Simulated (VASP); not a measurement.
Here is the system:

```xyz
3
Lattice="1.7982 -3.1145 0.0000 1.7982 3.1145 0.0000 0.0000 0.0000 6.0271" Properties=species:S:1:pos:R:3 pbc="T T T"
Sn     0.0000     0.0000     0.0000
S      1.7982     1.0382     1.4279
S      1.7982    -1.0382     4.5992
```

Method: SCAN meta-GGA, VASP's PBE PAW potentials (set 64) (plane waves; VASP). Numerical set-up: 520 eV cut-off, 7×7×4 Γ-centred mesh, Gaussian smearing of 0.050 eV, potentials Sn_d S.

Problem. The ions and cell shape at fixed volume are relaxed. What does this cell relax into?

Solution. 
```xyz
3
Lattice="1.8241 -3.1595 0.0000 1.8241 3.1595 0.0000 0.0000 0.0000 5.8568" Properties=species:S:1:pos:R:3 pbc="T T T"
Sn     3.6482     0.0000     0.0000
S      1.8241     1.0532     1.4603
S      1.8241    -1.0532     4.3965
```
Space group P-3m1 (164), at a tolerance of 0.03 Å.

Problem. How much energy does the relaxation gain?

Solution. The energy (σ→0) changes by -18.0 meV/atom, in 8 ionic steps.

The compound is SnS2 in the 1T layered structure. This cell is one point of a volume scan, at 0.94 of the reference volume. Symmetry was kept, so distortions that lower it aren't found.
